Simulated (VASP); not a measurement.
OSZICAR of a VASP run on Ir:

File OSZICAR:
```
       N       E                     dE             d eps       ncg     rms          rms(c)
DAV:   1     0.592210094360E+04    0.59221E+04   -0.21089E+05  2760   0.137E+03
DAV:   2    -0.187338733244E+03   -0.61094E+04   -0.59318E+04  2760   0.496E+02
DAV:   3    -0.654788206771E+03   -0.46745E+03   -0.41177E+03  3504   0.128E+02
DAV:   4    -0.697938702495E+03   -0.43150E+02   -0.40790E+02  4056   0.360E+01
DAV:   5    -0.699684747879E+03   -0.17460E+01   -0.16943E+01  3800   0.612E+00    0.111E+02
DAV:   6    -0.664216966725E+03    0.35468E+02   -0.79635E+01  3512   0.230E+01    0.423E+01
DAV:   7    -0.658789923379E+03    0.54270E+01   -0.22248E+01  4007   0.110E+01    0.115E+01
DAV:   8    -0.658397484622E+03    0.39244E+00   -0.38420E-01  3776   0.140E+00    0.227E+00
DAV:   9    -0.658356555018E+03    0.40930E-01   -0.99719E-02  3174   0.961E-01    0.213E-01
DAV:  10    -0.658356636263E+03   -0.81245E-04   -0.38214E-03  4071   0.145E-01    0.164E-01
DAV:  11    -0.658356566220E+03    0.70044E-04   -0.20973E-04  3764   0.228E-02    0.667E-03
DAV:  12    -0.658356567064E+03   -0.84382E-06   -0.83732E-06  3750   0.392E-03    0.285E-03
DAV:  13    -0.658356567052E+03    0.11758E-07   -0.62505E-07  2743   0.150E-03
   1 F= -.65835657E+03 E0= -.65837414E+03  d E =0.527231E-01
 Found     1 degrees of freedom:
       N       E                     dE             d eps       ncg     rms          rms(c)
DAV:   1    -0.658354023117E+03    0.25439E-02   -0.94154E-01  4196   0.135E+00    0.117E-01
DAV:   2    -0.658355269869E+03   -0.12468E-02   -0.12773E-02  5640   0.266E-01    0.150E-01
DAV:   3    -0.658355195709E+03    0.74160E-04   -0.58902E-04  6360   0.847E-02    0.952E-02
DAV:   4    -0.658355151799E+03    0.43910E-04   -0.81947E-05  6464   0.324E-02    0.903E-02
DAV:   5    -0.658355121571E+03    0.30229E-04   -0.20988E-04  6422   0.456E-02    0.725E-02
DAV:   6    -0.658355072613E+03    0.48958E-04   -0.14568E-04  6736   0.485E-02    0.257E-02
DAV:   7    -0.658355068064E+03    0.45491E-05   -0.35991E-05  6711   0.242E-02    0.127E-02
DAV:   8    -0.658355066939E+03    0.11245E-05   -0.58160E-06  6503   0.974E-03    0.687E-03
DAV:   9    -0.658355066627E+03    0.31167E-06   -0.13960E-06  6312   0.512E-03    0.421E-03
DAV:  10    -0.658355066585E+03    0.41990E-07   -0.65089E-07  5191   0.280E-03
   2 F= -.65835507E+03 E0= -.65837263E+03  d E =0.526836E-01
       N       E                     dE             d eps       ncg     rms          rms(c)
DAV:   1    -0.658351131865E+03    0.39348E-02   -0.33503E+00  4172   0.239E+00    0.263E-01
DAV:   2    -0.658355973207E+03   -0.48413E-02   -0.49967E-02  5901   0.541E-01    0.316E-01
DAV:   3    -0.658355559597E+03    0.41361E-03   -0.23663E-03  6408   0.192E-01    0.184E-01
DAV:   4    -0.658355355817E+03    0.20378E-03   -0.48073E-04  6520   0.816E-02    0.172E-01
DAV:   5    -0.658355273530E+03    0.82287E-04   -0.74954E-04  6568   0.933E-02    0.143E-01
DAV:   6    -0.658355101109E+03    0.17242E-03   -0.55263E-04  6736   0.939E-02    0.580E-02
DAV:   7    -0.658355071261E+03    0.29848E-04   -0.14888E-04  6744   0.509E-02    0.234E-02
DAV:   8    -0.658355069286E+03    0.19753E-05   -0.28175E-05  6543   0.204E-02    0.154E-02
DAV:   9    -0.658355066770E+03    0.25157E-05   -0.78540E-06  6800   0.122E-02    0.664E-03
DAV:  10    -0.658355066796E+03   -0.25750E-07   -0.25646E-06  6360   0.585E-03    0.484E-03
DAV:  11    -0.658355066559E+03    0.23728E-06   -0.79417E-07  5584   0.401E-03    0.204E-03
DAV:  12    -0.658355066533E+03    0.25801E-07   -0.97481E-08  2346   0.151E-03
   3 F= -.65835507E+03 E0= -.65837263E+03  d E =0.526836E-01
```

### Question
Which electronic solver shows in the log?

### Answer
It is blocked Davidson (ALGO = Normal, or the opening steps of other solvers). The INCAR had ALGO = Normal.

### Question
Can the final energy be trusted as converged?

### Answer
The run converged. It stopped with EDIFF = 1E-7, NELM = 100 (LDA (Ceperley-Alder, Perdew-Zunger), plane waves, VASP's LDA PAW potentials (set 64)).

The cell is a 64-atom supercell of fcc Ir, stretched to 14.76 Å³ per atom. This is a finite-displacement phonon run: the first energy is that of the undisplaced cell, and the last two have one atom displaced, so the final energy is converged electronically but isn't that of the equilibrium crystal.
